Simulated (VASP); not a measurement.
# YHg (Pm-3m) in VASP: further runs, part 2 of 2

VASP 6.6.1. Earlier steps stand in the parts before.

### 3 Single point, r2SCAN

Input file POSCAR:

```
YHg
1.0
    3.6892190000      0.0000000000      0.0000000000
    0.0000000000      3.6892190000      0.0000000000
    0.0000000000      0.0000000000      3.6892190000
Y Hg
1 1
Direct
    0.0000000000      0.0000000000      0.0000000000
    0.5000000000      0.5000000000      0.5000000000
```

Input file INCAR.step1:

```
SYSTEM = YHg
  ALGO = Normal
  EDIFF = 1E-5
  ENCUT = 550
  GGA = PE
  GGA_COMPAT = .FALSE.
  ISMEAR = 0
  LASPH = .TRUE.
  LCHARG = .FALSE.
  LREAL = .FALSE.
  LWAVE = .TRUE.
  NBANDS = 18
  NELM = 120
  PREC = Accurate
  SIGMA = 0.005
```

Input file INCAR.step2:

```
SYSTEM = YHg
  ALGO = Normal
  EDIFF = 1E-6
  ENCUT = 550
  GGA_COMPAT = .FALSE.
  ISIF = 2
  ISMEAR = 0
  ISTART = 1
  LASPH = .TRUE.
  LCHARG = .FALSE.
  LMIXTAU = .TRUE.
  LREAL = .FALSE.
  LWAVE = .FALSE.
  METAGGA = R2SCAN
  NBANDS = 18
  NELM = 120
  PREC = Accurate
  SIGMA = 0.005
```

Input file KPOINTS:

```
k-points
0
G
  5 5 5
  0 0 0
```

Potentials or basis: VASP PAW PBE potentials, release 64 (Y_sv, Hg).

Launch:

```
cat potpaw_PBE.64/Y_sv/POTCAR potpaw_PBE.64/Hg/POTCAR > POTCAR
cp INCAR.step1 INCAR
mpirun -np 1 vasp_std > vasp.out
cp INCAR.step2 INCAR
mpirun -np 1 vasp_std > vasp.out
```

OUTCAR:

```text
SYSTEM = YHg
   EDIFF = 1E-6
   ENCUT = 550
   ISIF = 2
   ISMEAR = 0
   ISTART = 1
   LASPH = .TRUE.
   LREAL = .FALSE.
   METAGGA = R2SCAN
   NELM = 120
   PREC = Accurate

 ion  position               nearest neighbor table
   1  0.000  0.000  0.000-   2 3.19   2 3.19   2 3.19   2 3.19   2 3.19   2 3.19   2 3.19   2 3.19

   2  0.500  0.500  0.500-   1 3.19   1 3.19   1 3.19   1 3.19   1 3.19   1 3.19   1 3.19   1 3.19

  LATTYP: Found a simple cubic cell.
 ALAT       =     3.6892190000

  Lattice vectors:

 A1 = (   3.6892190000,   0.0000000000,   0.0000000000)
 A2 = (   0.0000000000,   3.6892190000,   0.0000000000)
 A3 = (   0.0000000000,   0.0000000000,   3.6892190000)

Analysis of symmetry for initial positions (statically):
=====================================================================
 Subroutine PRICEL returns:
 Original cell was already a primitive cell.

 Routine SETGRP: Setting up the symmetry group for a
 simple cubic supercell.

 Subroutine GETGRP returns: Found 48 space group operations
 (whereof 48 operations were pure point group operations)
 out of a pool of 48 trial point group operations.

[... 144 lines left out ...]

  energy without entropy =      -70.76944996  energy(sigma->0) =      -70.76956646

 E-fermi :   4.1531     XC(G=0): -11.3407

 val. band max:        4.0773927390   @ k =   0.4000   0.2000   0.2000
 cond. band min:       4.1549957613   @ k =   0.2000   0.2000   0.0000
 fundamental gap:      0.0776030223
 Fermi energy:         4.1530563926

 k-point     1 :       0.0000    0.0000    0.0000
  band No.  band energies     occupation
      1     -40.7270      2.00000
      2     -19.9535      2.00000
      3     -19.9535      2.00000
      4     -19.9535      2.00000
      5      -4.3888      2.00000
      6      -4.1866      2.00000
[... 187 lines left out ...]
      5      -3.9690      2.00000
      6      -3.8967      2.00000
[... 10 lines left out ...]
     17      10.9146      0.00000
     18      10.9146      0.00000

------------------------ aborting loop because EDIFF is reached ----------------------------------------

  FORCE on cell =-STRESS in cart. coord.  units (eV):
  Direction    XX          YY          ZZ          XY          YZ          ZX
  --------------------------------------------------------------------------------------
  -------------------------------------------------------------------------------------
  Total        0.1776031      0.1776031      0.1776031      0.0000000      0.0000000     -0.0000000
  in kB        5.6670613      5.6670613      5.6670613      0.0000000      0.0000000     -0.0000000
  external PRESSURE =       5.6670613 kB  Pullay stress =       0.0000000 kB

 VOLUME and BASIS-vectors are now :
 -----------------------------------------------------------------------------
  energy-cutoff  :      550.00
  volume of cell :       50.21
      direct lattice vectors                 reciprocal lattice vectors
     3.689219000  0.000000000  0.000000000     0.271060081  0.000000000  0.000000000
     0.000000000  3.689219000  0.000000000     0.000000000  0.271060081  0.000000000
     0.000000000  0.000000000  3.689219000     0.000000000  0.000000000  0.271060081

 POSITION                                       TOTAL-FORCE (eV/Angst)
 -----------------------------------------------------------------------------------
      0.00000      0.00000      0.00000         0.000000      0.000000      0.000000
      1.84461      1.84461      1.84461         0.000000      0.000000      0.000000
 -----------------------------------------------------------------------------------
    total drift:                                0.000000      0.000000      0.000000

  FREE ENERGIE OF THE ION-ELECTRON SYSTEM (eV)
  ---------------------------------------------------
  free  energy   TOTEN  =       -70.7696829566 eV

  energy  without entropy=      -70.7694499560  energy(sigma->0) =      -70.76956646
```

Wall time 60 s (1 thread of AMD EPYC 7R43 (Zen 3), shared host); peak memory 0.15 GiB.

Results:

```
Free energy            : -70.7697 eV
Pressure               : 0.6 GPa
Band gap on the k mesh : zero (an odd number of electrons rules out a gap without spin polarisation)
```

Caveat: the PAW data sets were made with another functional, which shifts forces and pressure a little; spin-orbit coupling is left out, which moves the levels of the heavy elements.

### 4 Single point, r2SCAN

POSCAR is that of step 3.

Input file INCAR.step1:

```
ALGO = Normal
EDIFF = 1E-5
ENCUT = 550
GGA = PE
GGA_COMPAT = F
ISMEAR = -1
LASPH = T
LCHARG = F
LREAL = F
LWAVE = T
NBANDS = 18
NELM = 120
PREC = Accurate
SIGMA = 0.1
```

Input file INCAR.step2:

```
ALGO = Normal
EDIFF = 1E-6
ENCUT = 550
GGA_COMPAT = F
ISIF = 2
ISMEAR = -1
ISTART = 1
LASPH = T
LCHARG = T
LELF = T
LMIXTAU = T
LREAL = F
LVHAR = T
LWAVE = F
METAGGA = R2SCAN
NBANDS = 18
NELM = 120
PREC = Accurate
SIGMA = 0.1
```

Input file KPOINTS:

```
k-points
0
Gamma
  8 8 8
```

Launch:

```
cat potpaw_PBE.64/Y_sv/POTCAR potpaw_PBE.64/Hg/POTCAR > POTCAR
cp INCAR.step1 INCAR
mpirun -np 1 vasp_std > vasp.out
cp INCAR.step2 INCAR
mpirun -np 1 vasp_std > vasp.out
```

Wall time 2.5 min (1 thread of AMD EPYC 7R43 (Zen 3), shared host); peak memory 0.16 GiB.

Results (log left out):

- Free energy: -70.8783 eV
- Pressure: 1.0 GPa
- Band gap on the k mesh: zero (an odd number of electrons rules out a gap without spin polarisation)

Levels at points of the mesh, in eV from the Fermi level:
```tsv
k point	band 9	band 10	band 11	band 12	band 13	band 14	band 15	band 16
(0.00, 0.00, 0.00)	-7.59	-7.59	0.42	0.42	4.03	4.03	4.03	4.54
(0.50, 0.00, 0.00)	-7.53	-5.37	-3.76	0.21	1.15	1.15	3.81	5.04
(0.50, 0.50, 0.00)	-7.17	-4.81	-0.75	-0.75	0.72	3.05	3.05	4.97
(0.50, 0.50, 0.50)	-7.15	-2.14	-2.14	-2.14	-2.06	5.10	5.10	5.66
```

Caveat: the PAW data sets were made with another functional, which shifts forces and pressure a little; spin-orbit coupling is left out, which moves the levels of the heavy elements.

### 5 Overview

```csv
k mesh,smearing,gap on the mesh (eV),pressure (GPa)
5 × 5 × 5,fermi-dirac 0.1 eV,none,1.0
5 × 5 × 5,gaussian 0.005 eV,none,0.6
8 × 8 × 8,fermi-dirac 0.1 eV,none,1.0
```

Alike in all rows: task single point; level r2SCAN; potentials or basis VASP PAW PBE potentials, release 64 (Y_sv, Hg); no spin polarisation; cell as given; cutoff (eV) 550.

Caveats: the PAW data sets were made with another functional, which shifts forces and pressure a little; spin-orbit coupling is left out, which moves the levels of the heavy elements.

Total energies depend on the potentials used, so only differences within one code and one set of settings carry meaning.

The gap in the log of VASP goes by the Fermi energy; the results here count the filled bands.